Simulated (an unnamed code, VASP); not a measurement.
## WO2 in two plane-wave programs

One calculation is typed for both programs; each brings its own data sets. How far apart do they land? Of the first pair: The structure shown is the start of the unnamed-code relaxation below; VASP solves that cell, so the two are compared at the walk's first step.

Program: the unnamed code. Level of theory: plane waves, with VASP 6.6.1 beside it; LDA. Results are calculated unless marked as measured.

## Step 1: The structure

The cell holds 3 atoms: 1 W and 2 O. Its edges and angles: a = 2.968 Å, b = 2.968 Å, c = 28.793 Å, α = 90.0°, β = 90.0°, γ = 120.0°. Vacuum lies along c. The height across the vacuum is the one that the program set for its solve, not the one typed.

## Step 2: unnamed code: relaxation, LDA

The unnamed code runs on its default PAW (the set named soft_2) files.

The two programs are compared at the cell with which this relaxation starts, whose forces are those of its first step.

The input, input.yaml:

```yaml
crystal:
  lattice:
    - [2.968, 0.0, 0.0]
    - [-1.484, 2.5703633984, 0.0]
    - [0.0, 0.0, 18.4964444049]
  atoms:
    - { symbol: W, position: [0.0, 0.0, 0.5] }
    - { symbol: O, position: [0.3333333333, 0.6666666667, 0.5674844405] }
    - { symbol: O, position: [0.6666666667, 0.3333333333, 0.4325155595] }
  periodic: [true, true, false]
kpoints:
  mp_grid: { grid: [9, 9, 1] }
hamiltonian:
  xc: lda
scf:
  occupations: { method: fermi_dirac, width: 0.02 }
relax:
  f_tol: 0.01
  max_steps: 80
  cell: {}
output:
  write_density: true
  write_potential: true
  elf: true
  volumetric_format: npy
```

Run with:

```bash
$ dft run input.yaml --threads 4 --pin off --max-ram 14745MiB --backend cpu --events-out ev --progress --plain --runs-dir out
```

Numbers of over 12 decimals in the logs are rounded to 6 here.

Log:

```text
Warning: crystal.periodic: the lattice vector that does not repeat stood 0.000° off the slab's normal, 18.496 Å along it as the deck builds it. The run solves the slab on a vector along the normal, 28.793 Å long, with every atom where it was (on the deck's vector they left 16.00 Å outside them, and the widest stretch free of ions among them is 1.25 Å). A fractional position that the run reports is one of the run's ce [...]
crystal.periodic: the lattice vector that does not repeat stood 0.000° off the slab's normal, 18.496 Å along it as the deck builds it. The run solves the slab on a vector along the normal, 28.793 Å long, with every atom where it was (on the deck's vector they left 16.00 Å outside them, and the widest stretch free of ions among them is 1.25 Å). A fractional position that the run reports is one of the run's cell, which [...]
Engine: dft, aarch64-unknown-linux-gnu
Pseudopotentials: kind: paw
Pseudopotential: W, paw, valence charge 14, recommended cutoff 420 eV (normal), W.paw
Pseudopotential: O, paw, valence charge 6, recommended cutoff 420 eV (normal), O.paw
Functional definition: SPW92
  exchange = slater_x
  correlation = pw_c
Crystal: 3 atoms, lattice volume = 219.656 Å³
Basis set: ecut = 420 eV, 4201 PW (Γ)
Bands: 17, of which v1, the nominal top of the filled ones, is band 13 counted from 1 (12 counted from 0)
Symmetry: 12 space group operations
Space group: P-3m1 (ITA 164), of the structure as read, at distance tolerance 6.0e-5 Å
k-points: 12 of 81
Non-local potential: W, projectors of the file, l = 0: 3, l = 1: 2, l = 2: 2, l = 3: 1
Non-local potential: O, projectors of the file, l = 0: 2, l = 1: 2, l = 2: 1
PAW form: soft (Blöchl's): semilocal exchange-correlation on the pseudo side does not see the compensation charge
PAW frozen core: W, regenerated for the run's functional, and the local potential with it (the file was generated under x = pbe(κ = 0.804, μ = 0.219515), c = pbe(β = 0.066725))
PAW frozen core: O, regenerated for the run's functional, and the local potential with it (the file was generated under x = pbe(κ = 0.804, μ = 0.219515), c = pbe(β = 0.066725))
PAW one-centre angular grid: W, 590 points (default); XC on 64 Gauss nodes
PAW one-centre angular grid: O, 110 points (default); XC on 64 Gauss nodes
Initial density: superposition of atomic densities (neutral atoms: chi_scale 0, normalization atom), corrected by the library's trained network
Initial wavefunctions: pseudopotential atomic-orbital guess
Functional: x = slater, c = lda
SCF iter   1: F=—  HF=-11239.690226 eV  |F-HF|=—  |Δ(HF+E_count)|=         —  Δρ=1.08e-2  dr2=2.98e-1  ethr=1.77e-3  ⟨swp⟩=14.8  Hψ=1939  notcnv=0
preconditioner: auto → LDOS  [metal: Δε(μ)=0.022 eV  Ē_g=10.401 eV  σ=0.020 eV  W_gap=0.25  n_scr=16 (ndim 8)  ℏωp=10.6 eV  f_vac=0.810  D(μ)=3.90/eV (n_scr^D=16)  β→1.0]
[...]
basis re-selected at this cell: Δ(F+E_penalty+E_count) = +9.656e-3 eV, ΔP = -0.301 N/m vs the last step (what re-selecting the basis moved, of the pressure what is left beyond the Pulay correction that the steps carried, after the strain that the cell walked since its last selection, with what the two solves' SCF thresholds leave and, on support functions, any second-order correction that the steps lacked; it is no m [...]
Crystal: 3 atoms, lattice volume = 204.664 Å³
iter 1 solved again at ethr=1.11e-7 eV; its pass at ethr=3.10e-3 eV (dr2=2.88e-5 eV) is discarded
SCF iter   1: F=—  HF=-11240.104733 eV  |F-HF|=—  |Δ(HF+E_count)|=         —  Δρ=1.65e-4  dr2=3.34e-5  ethr=1.11e-7  ⟨swp⟩=5.6  Hψ=2034  notcnv=0
preconditioner: auto → LDOS  [insulator: Δε(μ)=0.092 eV  Ē_g=11.823 eV  σ=0.020 eV  W_gap=0.80  n_scr=16 (ndim 8)  ℏωp=11.0 eV  f_vac=0.815  D(μ)=1.87/eV (n_scr^D=10)  ε∞_Penn≈1.9  β→1.0]
SCF iter   2: F=—  HF=-11240.104718 eV  |F-HF|=—  |Δ(HF+E_count)|=   1.56e-5  Δρ=4.96e-5  dr2=2.49e-6  ethr=1.11e-7  ⟨swp⟩=3.2  Hψ=385  notcnv=0
SCF iter   3: F=—  HF=-11240.104726 eV  |F-HF|=—  |Δ(HF+E_count)|=   7.95e-6  Δρ=1.72e-5  dr2=4.89e-7  ethr=9.56e-9  ⟨swp⟩=3.9  Hψ=562  notcnv=0
SCF iter   4: F=-11240.104727 eV  HF=-11240.104726 eV  |F-HF|=7.45e-8  |Δ(HF+E_count)|=   7.26e-7  Δρ=5.13e-6  dr2=4.02e-8  ethr=6.36e-10  ⟨swp⟩=17.9  Hψ=2281  notcnv=0
SCF 6 converged in 4 iterations: F = -11240.104727 eV  dr2 = 4.02e-8
relax step   6: F+E_penalty+E_count = -11240.10472650 eV  Δ(F+E_penalty+E_count) = -7.778e-4 eV  max|allowed force component| = 1.987e-3 eV/Å  Δτ_max = 0.0023 Å  P = +0.011 N/m  Ω = 204.664 Å³  energy of the carried Pulay correction = +5.917e-4 eV  fix = [c, alpha, beta]  reactions: c +0.000 N/m  (4 SCF iters, dr2 threshold 1.65e-7 eV, accepted)
iter 1 solved again at ethr=1.30e-7 eV; its pass at ethr=3.10e-3 eV (dr2=3.38e-5 eV) is discarded
SCF iter   1: F=—  HF=-11240.104217 eV  |F-HF|=—  |Δ(HF+E_count)|=         —  Δρ=1.47e-5  dr2=9.67e-8  ethr=1.30e-7  ⟨swp⟩=7.2  Hψ=3105  notcnv=0
preconditioner: auto → LDOS  [insulator: Δε(μ)=0.092 eV  Ē_g=11.821 eV  σ=0.020 eV  W_gap=0.80  n_scr=16 (ndim 8)  ℏωp=11.0 eV  f_vac=0.815  D(μ)=1.87/eV (n_scr^D=10)  ε∞_Penn≈1.9  β→1.0]
SCF iter   2: F=—  HF=-11240.104188 eV  |F-HF|=—  |Δ(HF+E_count)|=   2.85e-5  Δρ=8.05e-6  dr2=8.49e-8  ethr=3.72e-10  ⟨swp⟩=5.2  Hψ=676  notcnv=0
SCF iter   3: F=—  HF=-11240.104188 eV  |F-HF|=—  |Δ(HF+E_count)|=   3.31e-8  Δρ=1.29e-6  dr2=2.35e-9  ethr=3.26e-10  ⟨swp⟩=3.1  Hψ=369  notcnv=0
SCF iter   4: F=—  HF=-11240.104188 eV  |F-HF|=—  |Δ(HF+E_count)|=   1.39e-8  Δρ=3.68e-7  dr2=2.52e-10  ethr=9.02e-12  ⟨swp⟩=4.0  Hψ=506  notcnv=0
SCF iter   5: F=-11240.104188 eV  HF=-11240.104188 eV  |F-HF|=1.82e-11  |Δ(HF+E_count)|=   1.17e-9  Δρ=8.89e-8  dr2=1.46e-11  ethr=1.00e-12  ⟨swp⟩=13.4  Hψ=2046  notcnv=0
SCF 7 converged in 5 iterations: F = -11240.104188 eV  dr2 = 1.46e-11
relax step   7: F+E_penalty+E_count = -11240.10418825 eV  Δ(F+E_penalty+E_count) = +5.383e-4 eV  max|allowed force component| = 2.294e-3 eV/Å  Δτ_max = 0.0000 Å  P = +0.002 N/m  Ω = 204.664 Å³  fix = [c, alpha, beta]  reactions: c +0.000 N/m  stress off target by 1.71e-3 N/m on what of the cell is left free  SCF on the basis re-selected at this cell (its energy is not comparable with the rows above)  (5 SCF iters)
basis re-selected at this cell: Δ(F+E_penalty+E_count) = +5.383e-4 eV, ΔP = -0.009 N/m vs the last step (what re-selecting the basis moved, of the pressure what is left beyond the Pulay correction that the steps carried, after the strain that the cell walked since its last selection, with what the two solves' SCF thresholds leave and, on support functions, any second-order correction that the steps lacked; it is no m [...]
WARN: The output density's exchange-correlation potential varies sharply where the density is thin. Do not read a vacuum level from v_tot or v_xc, or from such a field of the output density. On a cell that repeats whose density bears no net charge and no dipole along the vacuum's axis use v_es (v_loc + v_h of the components); under efield.dipole_correction with no amplitude use v_es + v_field, which holds any externa [...]
SCF converged after 5 iterations
Free energy (F): -11240.104188 eV
Harris-Foulkes:  -11240.104188 eV  (|F-HF|=1.82e-11)
Internal energy: -11240.101434 eV  (E = F + TS)
E sigma→0 (E₀):  -11240.102811 eV
Entropy (-TS):   -0.002754 eV (-0.918 meV/atom)
Fermi energy:    -6.163376 eV
--- Per-component energies (eV) ---
  E_band       = -702.987698
  E_kinetic    = 801.017182
  E_local      = -54151.390570  (includes V_loc(G=0)·N_el)
  E_nonlocal   = 105.492992
  E_hartree    = 26584.856917
  E_xc         = -409.468230
  E_vxc        = -424.581316  (∫ρ·V_xc dr)
  E_paw        = -8603.465123  (= ΣΔE_a)
  E_vpaw       = -203.244964  (= ΣTr[D̂ρ^β])
  E_aug_tail   = 0.004870  (compensation charges beyond the density's cutoff)
  E_ewald      = 24432.373532
  E_core_change = 0.476996  (= ΣΔE_core)
  E_smearing   = -0.002754  (= −TS)
  E_closure    = 0.000000  (closes the sum)
  Σ components = -11240.104188   (vs F -11240.104188, Δ=0.00e0)
--- Forces (eV/Å), atoms counted from 1 ---
  atom   1  W      0.00000000     0.00000000     0.00000000
  atom   2  O      0.00000000    -0.00000000    -0.00229403
  atom   3  O      0.00000000     0.00000000     0.00229403
  max |Σ_I F_I| component: 0.00e0 eV/Å
--- 2D stress c σ (N/m, compression-positive) ---
        0.001706       0.000000       0.000000
        0.000000       0.001706      -0.000000
        0.000000      -0.000000       0.000000
  P = ½ c Tr σ = 0.0017 N/m
--- Band table (eV; the first three rows and the last of 12) ---
  k-point 0: bands = [... 9 lower, -10.6255, -9.7406, -9.7406, -6.6479, -6.6479, -5.3725, -2.4779, -1.4666]
  k-point 1: bands = [... 9 lower, -10.6055, -10.2677, -10.0681, -6.7092, -6.2194, -5.3064, -2.0733, -1.6736]
  k-point 2: bands = [... 9 lower, -12.1583, -10.5232, -9.9389, -7.0592, -5.3572, -4.9744, -2.2005, -1.0861]
  k-point 11: bands = [... 9 lower, -11.6397, -11.6397, -10.8167, -5.3270, -5.1284, -5.1284, -0.4281, -0.4281]
  the weakly bound empty levels are not read free of the cell's end (no_gap_told)
--- Relaxed structure (5 steps of the walk, 5 accepted, 2 SCFs on fresh bases) ---
  F+E_penalty+E_count = -11240.10418825 eV   max|allowed force component| = 2.294e-3 eV/Å   (the final SCF, on the basis selected at the relaxed cell)
  cell:  # Å, volume = 204.6641 Å³
    - [2.864923, 0.0, 0]
    - [-1.432461, 2.481096, 0]
    - [0, 0, 28.792889]
  atoms:
    - { symbol: W, position: [0, 0, 0.321198] }
    - { symbol: O, position: [0.333333, 0.666667, 0.361897] }
    - { symbol: O, position: [0.666667, 0.333333, 0.280500] }
```

It took 6.7 s on 4 threads of Arm Neoverse V2, shared host; peak memory 0.44 GiB.

## Step 3: VASP: single point, LDA, start cell, pair 1

The same cell, functional (in two slightly different forms), mesh and smearing now go to VASP, with its own data sets.

Lines of VASP's logs that name or quote its potential files are left out.

The input, INCAR:

```
SYSTEM = WO2
PREC = Accurate
ENCUT = 520
EDIFF = 1E-06
NELM = 120
ISMEAR = -1
SIGMA = 0.02
LREAL = .FALSE.
ALGO = Normal
GGA = PW92
NBANDS = 15
LASPH = .TRUE.
LORBIT = 11
LWAVE = .FALSE.
LCHARG = .FALSE.
ISIF = 2
LDIPOL = .TRUE.
IDIPOL = 3
DIPOL = 0.5 0.5 0.321
LVHAR = .TRUE.
GGA_COMPAT = .FALSE.
NELMDL = -8
```

The input, POSCAR:

```
WO2
1.0
    2.9680000000      0.0000000000      0.0000000000
   -1.4840000000      2.5703630000      0.0000000000
    0.0000000000      0.0000000000     28.7928890000
W O
1 2
Direct
    0.0000000000      0.0000000000      0.3211981264
    0.3333333333      0.6666666667      0.3645498720
    0.6666666667      0.3333333333      0.2778463808
```

The input, KPOINTS:

```
Automatic mesh
0
Gamma
9 9 1
0 0 0
```

The projector-augmented-wave data sets are W and O (LDA family, release 64).

Run with:

```bash
$ mpirun -np 1 vasp_std
```

Log:

```text
[banner, memory and clock lines left out]
running    1 mpi-ranks, on    1 nodes
 distrk:  each k-point on    1 cores,    1 groups
 distr:  one band on    1 cores,    1 groups

 POSCAR found type information on POSCAR W O
 POSCAR found :  2 types and       3 ions
|                                                                             |
|               ----> ADVICE to this user running VASP <----                  |
|                                                                             |
|     You enforced a specific xc type in the INCAR file but a different       |
|     [... a line on the potential file left out ...]
|     I HOPE YOU KNOW WHAT YOU ARE DOING!                                     |
|                                                                             |

 LDA part: xc-table for (Slater(with rela. corr.)+PW92), standard interpolation
 POSCAR, INCAR and KPOINTS ok, starting setup
 FFT: planning ... GRIDC
 FFT: planning ... GRID_SOFT
 FFT: planning ... GRID
 WAVECAR not read
 entering main loop
       N       E                     dE             d eps       ncg     rms          rms(c)
DAV:   1     0.141739287182E+03    0.14174E+03   -0.67065E+03   392   0.871E+02
DAV:   2    -0.159918933958E+02   -0.15773E+03   -0.14474E+03   645   0.197E+02
DAV:   3    -0.347235110415E+02   -0.18732E+02   -0.18481E+02   529   0.841E+01
DAV:   4    -0.350230383898E+02   -0.29953E+00   -0.29834E+00   444   0.125E+01
DAV:   5    -0.350270750674E+02   -0.40367E-02   -0.40353E-02   486   0.127E+00
DAV:   6    -0.350271632597E+02   -0.88192E-04   -0.88189E-04   501   0.179E-01
DAV:   7    -0.350271654104E+02   -0.21507E-05   -0.21509E-05   523   0.234E-02
DAV:   8    -0.350271654501E+02   -0.39728E-07   -0.39904E-07   391   0.338E-03    0.302E+01
DAV:   9    -0.308366062928E+02    0.41906E+01   -0.20075E+01   507   0.387E+01    0.103E+01
DAV:  10    -0.303456331476E+02    0.49097E+00   -0.55336E+00   444   0.227E+01    0.111E+01
DAV:  11    -0.300054462014E+02    0.34019E+00   -0.13287E+00   479   0.107E+01    0.406E+00
DAV:  12    -0.299505136628E+02    0.54933E-01   -0.13012E-01   444   0.389E+00    0.585E-01
DAV:  13    -0.299510046618E+02   -0.49100E-03   -0.75195E-03   507   0.685E-01    0.256E-01
DAV:  14    -0.299504522143E+02    0.55245E-03   -0.48569E-03   521   0.545E-01    0.137E-01
DAV:  15    -0.299503134982E+02    0.13872E-03   -0.66053E-04   521   0.253E-01    0.114E-01
DAV:  16    -0.299503402234E+02   -0.26725E-04   -0.96781E-05   493   0.836E-02    0.259E-02
DAV:  17    -0.299503864658E+02   -0.46242E-04   -0.15741E-05   507   0.287E-02    0.389E-03
DAV:  18    -0.299504303081E+02   -0.43842E-04   -0.29107E-06   505   0.112E-02    0.556E-03
DAV:  19    -0.299504608325E+02   -0.30524E-04   -0.17957E-06   459   0.791E-03    0.601E-03
DAV:  20    -0.299504922669E+02   -0.31434E-04   -0.29472E-06   491   0.728E-03    0.272E-03
DAV:  21    -0.299504993575E+02   -0.70906E-05   -0.45543E-07   434   0.427E-03    0.287E-03
DAV:  22    -0.299505012933E+02   -0.19358E-05   -0.14424E-07   411   0.322E-03    0.213E-03
DAV:  23    -0.299505021594E+02   -0.86615E-06   -0.33912E-08   376   0.146E-03
   1 F= -.29950502E+02 E0= -.29948185E+02  d E =-.463392E-02
```

(Continued in part 2 of 2.)

[Lines on the potential files, build, host, timing and source positions are cut from VASP's logs without a mark.]

[Logs are printed without paths, hosts, clocks, repeated set-up lines and the standing remarks that a program may print on its own settings, such as how far it seeks lower states.]

[Hosts, paths, dates, database ids (printed as entryN), source tags and the programs' standing remarks are cut or masked in the printed files.]

[VASP runs that did not converge can be left out without a line of their own.]
